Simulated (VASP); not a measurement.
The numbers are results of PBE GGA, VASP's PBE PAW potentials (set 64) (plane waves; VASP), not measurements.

The input files of a VASP run:

**POSCAR**
```
B32N31
1
    7.2488848259     0.0000000000     0.0000000000
    0.0000000000     7.2488848259     0.0000000000
   -0.0000000000    -0.0000000000     7.2488848259
B N
32 31
Direct
  0.5000000000   0.0000000000   0.0000000000
  0.7542500000   0.2443960000   0.0027680000
  0.7565400000   0.0004990000   0.2501000000
  0.0000000000   0.0000000000   0.0000000000
  0.2500000000   0.2500000000   0.0000000000
  0.5034640000   0.5003420000   0.0042300000
  0.7500000000   0.7500000000   0.0000000000
  0.2500000000   0.0000000000   0.2500000000
  0.5027990000   0.2568010000   0.2518910000
  0.7433380000   0.4950150000   0.2520100000
  0.5023430000   0.0048060000   0.4966110000
  0.7568420000   0.2444690000   0.5041040000
  0.7500000000   0.0000000000   0.7500000000
  0.0000000000   0.5000000000   0.0000000000
  0.2500000000   0.7500000000   0.0000000000
  0.0000000000   0.2500000000   0.2500000000
  0.2509300000   0.5001480000   0.2500930000
  0.4935730000   0.7458280000   0.2467210000
  0.0000000000   0.0000000000   0.5000000000
  0.2448550000   0.2553360000   0.4945690000
  0.5049040000   0.4932310000   0.4948080000
  0.7539510000   0.7458770000   0.4992010000
  0.2500000000   0.0000000000   0.7500000000
  0.4990230000   0.2521100000   0.7493740000
  0.7498040000   0.4956120000   0.7454940000
  0.0000000000   0.7500000000   0.2500000000
  0.0000000000   0.5000000000   0.5000000000
  0.2500000000   0.7500000000   0.5000000000
  0.0000000000   0.2500000000   0.7500000000
  0.2500000000   0.5000000000   0.7500000000
  0.5000000000   0.7500000000   0.7500000000
  0.0000000000   0.7500000000   0.7500000000
  0.6196410000   0.1265320000   0.1221840000
  0.8809870000   0.3797330000   0.1291490000
  0.8812910000   0.1288130000   0.3762530000
  0.1250000000   0.1250000000   0.1250000000
  0.3787780000   0.3756750000   0.1202730000
  0.6279950000   0.6183040000   0.1251820000
  0.8750000000   0.8750000000   0.1250000000
  0.3797080000   0.1264600000   0.3743830000
  0.8681490000   0.6190840000   0.3759450000
  0.6282700000   0.1318770000   0.6184210000
  0.8691190000   0.3719870000   0.6192700000
  0.8750000000   0.1250000000   0.8750000000
  0.1250000000   0.6250000000   0.1250000000
  0.3750000000   0.8750000000   0.1250000000
  0.1250000000   0.3750000000   0.3750000000
  0.3744390000   0.6256050000   0.3760590000
  0.6250000000   0.8750000000   0.3750000000
  0.1250000000   0.1250000000   0.6250000000
  0.3683970000   0.3696250000   0.6214780000
  0.6221070000   0.6255510000   0.6196640000
  0.8750000000   0.8750000000   0.6250000000
  0.3750000000   0.1250000000   0.8750000000
  0.6250000000   0.3750000000   0.8750000000
  0.8750000000   0.6250000000   0.8750000000
  0.1250000000   0.8750000000   0.3750000000
  0.1250000000   0.6250000000   0.6250000000
  0.3750000000   0.8750000000   0.6250000000
  0.1250000000   0.3750000000   0.8750000000
  0.3750000000   0.6250000000   0.8750000000
  0.6250000000   0.8750000000   0.8750000000
  0.1250000000   0.8750000000   0.8750000000
```

### KPOINTS
```
Automatic mesh
0
Gamma
1 1 1
0 0 0
```

INCAR:
```
ALGO = Fast
EDIFF = 1E-5
EDIFFG = -0.03
ENCUT = 400
GGA = PE
IBRION = 2
ISIF = 2
ISMEAR = 0
ISPIN = 2
ISYM = 0
LASPH = .TRUE.
LCHARG = .FALSE.
LORBIT = 10
LREAL = Auto
LWAVE = .TRUE.
MAGMOM = 63*0.0159
NELECT = 253.0
NELM = 100
NELMIN = 4
NSW = 60
NUPDOWN = 1
PREC = Normal
SIGMA = 0.05
SYSTEM = B32N31
```

POTCAR, in this order: B N (PBE.64 set). Program: vasp_gam.

Output of the run:

File OUTCAR:
```
 ion  position               nearest neighbor table
   1  0.500  0.000  0.000-  33 1.54  46 1.57  54 1.57  62 1.57
   2  0.754  0.244  0.003-  44 1.54  33 1.56  55 1.62  34 1.63
   3  0.757  0.000  0.250-  39 1.55  35 1.59  49 1.60  33 1.64
   4  0.000  0.000  0.000-  36 1.57  39 1.57  44 1.57  63 1.57
   5  0.250  0.250  0.000-  37 1.57  36 1.57  54 1.57  60 1.57
   6  0.503  0.500  0.004-  38 1.52  37 1.53  55 1.57  61 1.60
   7  0.750  0.750  0.000-  39 1.57  56 1.57  62 1.57  38 1.59
   8  0.250  0.000  0.250-  36 1.57  46 1.57  57 1.57  40 1.59
   9  0.503  0.257  0.252-  37 1.57  40 1.57  33 1.58
  10  0.743  0.495  0.252-  38 1.53  41 1.56  34 1.58
  11  0.502  0.005  0.497-  40 1.53  49 1.57  42 1.57  59 1.61
  12  0.757  0.244  0.504-  43 1.49  42 1.49  35 1.54
  13  0.750  0.000  0.750-  44 1.57  53 1.57  62 1.57  42 1.61
  14  0.000  0.500  0.000-  34 1.54  45 1.57  56 1.57  60 1.57
  15  0.250  0.750  0.000-  45 1.57  46 1.57  61 1.57  63 1.57
  16  0.000  0.250  0.250-  35 1.53  34 1.55  36 1.57  47 1.57
  17  0.251  0.500  0.250-  48 1.57  45 1.57  47 1.57  37 1.60
  18  0.494  0.746  0.247-  48 1.54  46 1.55  38 1.61  49 1.63
  19  0.000  0.000  0.500-  35 1.55  50 1.57  53 1.57  57 1.57
  20  0.245  0.255  0.495-  47 1.50  51 1.53  50 1.59  40 1.61
  21  0.505  0.493  0.495-  52 1.57  48 1.60  51 1.62
  22  0.754  0.746  0.499-  41 1.53  52 1.56  53 1.57  49 1.60
  23  0.250  0.000  0.750-  50 1.57  54 1.57  59 1.57  63 1.57
  24  0.499  0.252  0.749-  55 1.57  51 1.58  54 1.58  42 1.59
...
```

OSZICAR:
```
...
RMM:   6    -0.518704493501E+03   -0.16062E-04   -0.17666E-04   591   0.257E-02    0.170E-02
RMM:   7    -0.518704493695E+03   -0.19421E-06   -0.37409E-05   446   0.112E-02
  45 F= -.51870449E+03 E0= -.51870449E+03  d E =-.491880E-02  mag=     1.0000
       N       E                     dE             d eps       ncg     rms          rms(c)
DAV:   1    -0.518707629925E+03   -0.31364E-02   -0.22461E+00   640   0.361E+00    0.457E-01
RMM:   2    -0.518706584071E+03    0.10459E-02   -0.39093E-02   640   0.489E-01    0.213E-01
RMM:   3    -0.518706302479E+03    0.28159E-03   -0.73172E-03   642   0.194E-01    0.964E-02
RMM:   4    -0.518706317080E+03   -0.14600E-04   -0.12370E-03   643   0.772E-02    0.559E-02
RMM:   5    -0.518706332618E+03   -0.15538E-04   -0.35286E-04   631   0.395E-02    0.256E-02
RMM:   6    -0.518706338191E+03   -0.55734E-05   -0.66881E-05   477   0.160E-02
  46 F= -.51870634E+03 E0= -.51870634E+03  d E =-.676330E-02  mag=     1.0000
       N       E                     dE             d eps       ncg     rms          rms(c)
DAV:   1    -0.518710061760E+03   -0.37291E-02   -0.49595E-01   672   0.178E+00    0.197E-01
RMM:   2    -0.518710026427E+03    0.35333E-04   -0.88249E-03   640   0.238E-01    0.918E-02
RMM:   3    -0.518709974058E+03    0.52369E-04   -0.15344E-03   642   0.916E-02    0.436E-02
RMM:   4    -0.518709977038E+03   -0.29802E-05   -0.26445E-04   638   0.361E-02    0.252E-02
RMM:   5    -0.518709979576E+03   -0.25381E-05   -0.62908E-05   499   0.180E-02
  47 F= -.51870998E+03 E0= -.51870998E+03  d E =-.364138E-02  mag=     1.0000
       N       E                     dE             d eps       ncg     rms          rms(c)
DAV:   1    -0.518713342102E+03   -0.33651E-02   -0.21373E+00   656   0.369E+00    0.414E-01
RMM:   2    -0.518713210599E+03    0.13150E-03   -0.38590E-02   640   0.495E-01    0.193E-01
RMM:   3    -0.518713025634E+03    0.18497E-03   -0.67618E-03   642   0.191E-01    0.922E-02
RMM:   4    -0.518713039020E+03   -0.13386E-04   -0.11580E-03   645   0.750E-02    0.524E-02
RMM:   5    -0.518713052539E+03   -0.13519E-04   -0.28494E-04   632   0.379E-02    0.241E-02
RMM:   6    -0.518713059388E+03   -0.68492E-05   -0.75823E-05   474   0.157E-02
  48 F= -.51871306E+03 E0= -.51871306E+03  d E =-.672120E-02  mag=     1.0000
       N       E                     dE             d eps       ncg     rms          rms(c)
DAV:   1    -0.518715897356E+03   -0.28448E-02   -0.79487E-01   704   0.226E+00    0.236E-01
RMM:   2    -0.518716008779E+03   -0.11142E-03   -0.13763E-02   640   0.293E-01    0.110E-01
RMM:   3    -0.518715958600E+03    0.50178E-04   -0.23201E-03   641   0.113E-01    0.560E-02
RMM:   4    -0.518715960608E+03   -0.20074E-05   -0.41311E-04   643   0.442E-02    0.310E-02
RMM:   5    -0.518715965346E+03   -0.47381E-05   -0.94909E-05   566   0.220E-02
  49 F= -.51871597E+03 E0= -.51871597E+03  d E =-.290596E-02  mag=     1.0000
       N       E                     dE             d eps       ncg     rms          rms(c)
DAV:   1    -0.518716731367E+03   -0.77076E-03   -0.46437E-01   736   0.172E+00    0.183E-01
RMM:   2    -0.518716772925E+03   -0.41558E-04   -0.81421E-03   640   0.225E-01    0.846E-02
RMM:   3    -0.518716750790E+03    0.22135E-04   -0.14049E-03   641   0.874E-02    0.435E-02
RMM:   4    -0.518716752348E+03   -0.15585E-05   -0.24755E-04   633   0.344E-02    0.243E-02
RMM:   5    -0.518716755453E+03   -0.31048E-05   -0.59396E-05   498   0.176E-02
  50 F= -.51871676E+03 E0= -.51871676E+03  d E =-.369607E-02  mag=     1.0000
       N       E                     dE             d eps       ncg     rms          rms(c)
DAV:   1    -0.518718474761E+03   -0.17224E-02   -0.41629E-01   688   0.166E+00    0.171E-01
RMM:   2    -0.518718533852E+03   -0.59091E-04   -0.74010E-03   640   0.216E-01    0.783E-02
RMM:   3    -0.518718522812E+03    0.11039E-04   -0.12655E-03   642   0.835E-02    0.433E-02
RMM:   4    -0.518718521509E+03    0.13037E-05   -0.23168E-04   636   0.328E-02    0.231E-02
RMM:   5    -0.518718524405E+03   -0.28964E-05   -0.48844E-05   486   0.166E-02
  51 F= -.51871852E+03 E0= -.51871852E+03  d E =-.176895E-02  mag=     1.0000
       N       E                     dE             d eps       ncg     rms          rms(c)
DAV:   1    -0.518718745700E+03   -0.22419E-03   -0.70457E-02   736   0.681E-01    0.713E-02
RMM:   2    -0.518718758575E+03   -0.12876E-04   -0.12845E-03   640   0.897E-02    0.325E-02
RMM:   3    -0.518718758751E+03   -0.17511E-06   -0.21970E-04   638   0.347E-02    0.184E-02
RMM:   4    -0.518718758519E+03    0.23199E-06   -0.40266E-05   435   0.137E-02
  52 F= -.51871876E+03 E0= -.51871876E+03  d E =-.200307E-02  mag=     1.0000
       N       E                     dE             d eps       ncg     rms          rms(c)
DAV:   1    -0.518718775127E+03   -0.16376E-04   -0.84276E-03   736   0.235E-01    0.258E-02
RMM:   2    -0.518718775372E+03   -0.24500E-06   -0.15187E-04   638   0.310E-02    0.123E-02
RMM:   3    -0.518718775384E+03   -0.11554E-07   -0.27777E-05   423   0.122E-02    0.731E-03
RMM:   4    -0.518718775456E+03   -0.72769E-07   -0.45766E-06   385   0.466E-03
  53 F= -.51871878E+03 E0= -.51871878E+03  d E =-.202000E-02  mag=     1.0000
       N       E                     dE             d eps       ncg     rms          rms(c)
DAV:   1    -0.518719694078E+03   -0.91869E-03   -0.31644E-01   656   0.147E+00    0.147E-01
RMM:   2    -0.518719741940E+03   -0.47861E-04   -0.54079E-03   640   0.187E-01    0.686E-02
RMM:   3    -0.518719730947E+03    0.10993E-04   -0.94883E-04   643   0.724E-02    0.363E-02
RMM:   4    -0.518719730340E+03    0.60652E-06   -0.16457E-04   623   0.282E-02    0.198E-02
RMM:   5    -0.518719732473E+03   -0.21326E-05   -0.38345E-05   452   0.142E-02
  54 F= -.51871973E+03 E0= -.51871973E+03  d E =-.957017E-03  mag=     1.0000
       N       E                     dE             d eps       ncg     rms          rms(c)
DAV:   1    -0.518719793802E+03   -0.63462E-04   -0.32161E-02   720   0.468E-01    0.479E-02
RMM:   2    -0.518719801032E+03   -0.72299E-05   -0.57497E-04   640   0.606E-02    0.222E-02
RMM:   3    -0.518719801532E+03   -0.49938E-06   -0.10133E-04   579   0.236E-02    0.122E-02
RMM:   4    -0.518719801448E+03    0.83848E-07   -0.17466E-05   404   0.921E-03
  55 F= -.51871980E+03 E0= -.51871980E+03  d E =-.102599E-02  mag=     1.0000
       N       E                     dE             d eps       ncg     rms          rms(c)
DAV:   1    -0.518720300164E+03   -0.49863E-03   -0.15070E-01   672   0.103E+00    0.102E-01
RMM:   2    -0.518720328861E+03   -0.28698E-04   -0.25747E-03   640   0.132E-01    0.482E-02
RMM:   3    -0.518720319995E+03    0.88667E-05   -0.44990E-04   643   0.508E-02    0.243E-02
RMM:   4    -0.518720320176E+03   -0.18125E-06   -0.75379E-05   527   0.198E-02
  56 F= -.51872032E+03 E0= -.51872032E+03  d E =-.518728E-03  mag=     1.0000
       N       E                     dE             d eps       ncg     rms          rms(c)
DAV:   1    -0.518720331592E+03   -0.11597E-04   -0.30619E-03   752   0.147E-01    0.174E-02
RMM:   2    -0.518720331608E+03   -0.16766E-07   -0.55974E-05   508   0.196E-02    0.913E-03
RMM:   3    -0.518720331551E+03    0.57174E-07   -0.10545E-05   392   0.768E-03    0.552E-03
RMM:   4    -0.518720331583E+03   -0.31729E-07   -0.19154E-06   330   0.299E-03
  57 F= -.51872033E+03 E0= -.51872033E+03  d E =-.530135E-03  mag=     1.0000
       N       E                     dE             d eps       ncg     rms          rms(c)
DAV:   1    -0.518720592031E+03   -0.26048E-03   -0.53598E-02   672   0.606E-01    0.668E-02
RMM:   2    -0.518720585779E+03    0.62516E-05   -0.97620E-04   640   0.802E-02    0.309E-02
RMM:   3    -0.518720581608E+03    0.41707E-05   -0.17546E-04   640   0.311E-02    0.152E-02
RMM:   4    -0.518720581605E+03    0.29522E-08   -0.27415E-05   417   0.120E-02
  58 F= -.51872058E+03 E0= -.51872058E+03  d E =-.250022E-03  mag=     1.0000
```

**OUTCAR**
```
------------------------ aborting loop because EDIFF is reached ----------------------------------------
  FORCE on cell =-STRESS in cart. coord.  units (eV):
  Direction    XX          YY          ZZ          XY          YZ          ZX
  --------------------------------------------------------------------------------------
  Total       28.6665043      6.2927226      6.3000111      0.1337558      0.9711020      0.1816052
  in kB      120.5790118     26.4688802     26.4995379      0.5626128      4.0847157      0.7638803
  external PRESSURE =      57.8491433 kB  Pullay stress =       0.0000000 kB
  volume of cell :      380.90
      direct lattice vectors                 reciprocal lattice vectors
     7.248884826  0.000000000  0.000000000     0.137952254  0.000000000  0.000000000
     0.000000000  7.248884826  0.000000000     0.000000000  0.137952254  0.000000000
     0.000000000  0.000000000  7.248884826     0.000000000  0.000000000  0.137952254
  FREE ENERGIE OF THE ION-ELECTRON SYSTEM (eV)
  ---------------------------------------------------
  free  energy   TOTEN  =      -518.7205816053 eV

  energy  without entropy=     -518.7205816053  energy(sigma->0) =     -518.72058161

 total charge

# of ion       s       p       d       tot
------------------------------------------
    1        0.671   1.346   0.000   2.017
    2        0.675   1.365   0.000   2.039
    3        0.675   1.365   0.000   2.039
    4        0.675   1.363   0.000   2.038
    5        0.678   1.382   0.000   2.060
    6        0.674   1.364   0.000   2.038
    7        0.670   1.342   0.000   2.012
    8        0.678   1.382   0.000   2.060
    9        0.671   1.241   0.000   1.913
   10        0.665   1.225   0.000   1.891
   11        0.674   1.364   0.000   2.038
   12        0.665   1.226   0.000   1.891
   13        0.670   1.342   0.000   2.012
   14        0.678   1.382   0.000   2.060
   15        0.675   1.364   0.000   2.039
   16        0.681   1.388   0.000   2.069
   17        0.681   1.387   0.000   2.068
   18        0.674   1.364   0.000   2.038
   19        0.679   1.382   0.000   2.061
   20        0.681   1.387   0.000   2.068
   21        0.672   1.240   0.000   1.912
   22        0.675   1.365   0.000   2.040
   23        0.675   1.364   0.000   2.039
   24        0.674   1.363   0.000   2.038
   25        0.675   1.365   0.000   2.040
   26        0.678   1.382   0.000   2.060
   27        0.681   1.388   0.000   2.069
   28        0.678   1.381   0.000   2.059
   29        0.679   1.382   0.000   2.060
   30        0.678   1.381   0.000   2.059
   31        0.671   1.347   0.000   2.018
   32        0.675   1.363   0.000   2.038
   33        1.235   2.652   0.000   3.887
   34        1.230   2.729   0.000   3.958
   35        1.230   2.729   0.000   3.958
   36        1.231   2.722   0.000   3.953
   37        1.230   2.731   0.000   3.961
   38        1.234   2.646   0.000   3.880
   39        1.224   2.721   0.000   3.945
   40        1.230   2.731   0.000   3.961
   41        1.230   2.729   0.000   3.959
   42        1.234   2.646   0.000   3.880
   43        1.230   2.729   0.000   3.959
   44        1.224   2.721   0.000   3.945
   45        1.231   2.723   0.000   3.955
   46        1.224   2.720   0.000   3.944
   47        1.225   2.718   0.000   3.944
   48        1.230   2.731   0.000   3.960
   49        1.222   2.714   0.000   3.936
   50        1.231   2.724   0.000   3.955
   51        1.230   2.730   0.000   3.960
   52        1.235   2.653   0.000   3.889
   53        1.224   2.721   0.000   3.945
   54        1.224   2.720   0.000   3.944
   55        1.222   2.714   0.000   3.936
   56        1.224   2.721   0.000   3.945
   57        1.227   2.721   0.000   3.947
   58        1.231   2.723   0.000   3.954
   59        1.224   2.719   0.000   3.944
   60        1.227   2.720   0.000   3.947
   61        1.224   2.720   0.000   3.944
   62        1.227   2.686   0.000   3.913
   63        1.225   2.728   0.000   3.952
--------------------------------------------------
tot         59.669 127.370   0.000 187.039

 magnetization (x)

# of ion       s       p       d       tot
------------------------------------------
    1        0.000   0.004   0.000   0.004
    2        0.000   0.004   0.000   0.005
    3        0.000   0.004   0.000   0.005
    4        0.000   0.003   0.000   0.003
    5        0.000   0.004   0.000   0.004
    6        0.000   0.005   0.000   0.005
    7        0.000   0.004   0.000   0.005
    8        0.000   0.004   0.000   0.004
    9        0.002   0.053   0.000   0.055
   10        0.002   0.049   0.000   0.051
   11        0.000   0.005   0.000   0.005
   12        0.002   0.049   0.000   0.050
   13        0.000   0.004   0.000   0.005
   14        0.000   0.004   0.000   0.004
   15        0.000   0.003   0.000   0.003
   16        0.001   0.005   0.000   0.005
   17        0.001   0.005   0.000   0.005
   18        0.000   0.005   0.000   0.005
...
```
(Selected blocks of OUTCAR.)

CONTCAR:
```
B32N31
   1.00000000000000
     7.2488848259000003    0.0000000000000000    0.0000000000000000
     0.0000000000000000    7.2488848259000003    0.0000000000000000
     0.0000000000000000    0.0000000000000000    7.2488848259000003
  B               N
    32    31
Direct
     0.5023810237935442    0.0028181138441425    0.0025725352282639
     0.7490813979705335    0.2494456091489431    0.0017082018106426
     0.7490861982160227    0.0018695555037034    0.2492099609236255
     0.9994396643847004    0.9988623912527974    0.9986204633552538
     0.2518991943180283    0.2498598359446264    0.9980998006169098
     0.5013994744051847    0.4996348329663313    0.0017438044275832
     0.7488306955508870    0.7467472344792045    0.0026014585649633
     0.2518900005708306    0.9983189089218930    0.2496830001717200
     0.4725532688382883    0.2862587616183110    0.2859809279953586
     0.7749371455070920    0.4655151320731843    0.2838577735712361
     0.5014411092075471    0.0019777422255610    0.4993830171827050
     0.7749668640406169    0.2839960587353555    0.4653706205486845
     0.7488429623425307    0.0028108009897478    0.7465115057056879
     0.9987851267412676    0.4995250593228884    0.9982531713163456
     0.2514664638801172    0.7505814860741488    0.9986498753936833
     0.0042660054070007    0.2472361432101358    0.2470440054748072
     0.2458420040511432    0.5022989575703912    0.2469023665698924
     0.5014681726548703    0.7474900009179400    0.2496827868977339
     0.9988155216232502    0.9984642196574186    0.4993259361434573
     0.2458612600659078    0.2471398068842701    0.5020624083730468
     0.4724842400715846    0.4626648894928587    0.4623805397617642
     0.7490871548430065    0.7476552551479081    0.5000108322306269
     0.2514240644435324    0.9988983924003298    0.7503624665656214
     0.5014674148464450    0.2499043842164612    0.7472526153030343
     0.7491018827220474    0.5002171735496939    0.7474403816468197
     0.9987702837717046    0.7510036895878861    0.2498565097297095
     0.0042065443994140    0.5022302377546078    0.5020036075827042
     0.2519748758607829    0.7510099721298639    0.4993897283167411
     0.9987909756532466    0.2500070936081994    0.7507673816298207
     0.2519647660747461    0.4996164953642586    0.7508058540740657
     0.5025138175581872    0.7467710201276276    0.7465335746971151
     0.9994865791095050    0.7506683436301778    0.7504527994059627
     0.6283060433065873    0.1272120781076097    0.1270357323315039
     0.8809842881911643    0.3715359370273047    0.1232525183586403
     0.8810241080718340    0.1234222091270658    0.3713455229003814
     0.1280704362985570    0.1226532659340231    0.1224621576125345
     0.3691081035181926    0.3779294190331302    0.1229127071984427
     0.6230999241006088    0.6209485948874675    0.1283548504719235
     0.8748708410618042    0.8742839157042634    0.1246925687850331
     0.3691527615073019    0.1231549845386114    0.3776693572748234
     0.8809624615286076    0.6260495675628586    0.3777937812324743
     0.6231220633654490    0.1285372574702009    0.6207357289531308
     0.8810080533580462    0.3779914198956891    0.6258728619568934
     0.8748605074928344    0.1249225530974049    0.8740727044783471
     0.1225061230374882    0.6268221261730483    0.1224807013295389
     0.3761004756333724    0.8749015313510951    0.1246015540947769
     0.1248725564008140    0.3747289835825511    0.3745158395360426
     0.3692324829922821    0.6261505771988201    0.3712751919018641
     0.6252636345771737    0.8747355283560104    0.3745495000882770
     0.1225199386703118    0.1226883972946159    0.6266068836166266
     0.3692284729571755    0.3715194946931112    0.6258905403771741
     0.6284985483432526    0.6225564271939581    0.6223750952425949
     0.8749175085035452    0.8752589656459124    0.6244284488808869
     0.3761258084987383    0.1248471999991428    0.8746750442844148
     0.6252646141738777    0.3747516919249941    0.8745559744717635
     0.8749161927629563    0.6246538037777914    0.8750572073490662
     0.1253268392653217    0.8746853181003189    0.3745785788640482
     0.1280691800565129    0.6267812985708773    0.6265997009124264
     0.3761194798676065    0.8745453406450814    0.6244082823112714
     0.1253405299626935    0.3747287226853550    0.8744938725854445
     0.3761445233222432    0.6246449713265688    0.8742982451383073
     0.6254389164422305    0.8748245421072465    0.8745822845904464
     0.1255154298078539    0.8747522786370348    0.8745416516553188
```

At this cut-off the stress carries a Pulay error, which pulls relaxed volumes low. The cell is charged, with a uniform compensating background. The supercell is sampled at Γ alone, which is coarse: total energies, pressure and levels can be off, energies of defects by several tenths of an eV.

The cell is a supercell with a defect, built from BN (zinc blende): vac_N, charge -2. Its total spin moment was held at 1 μB (NUPDOWN = 1). A higher-spin state, which may lie lower, was not tried in this run, so the energy and geometry are those of the low-spin state.
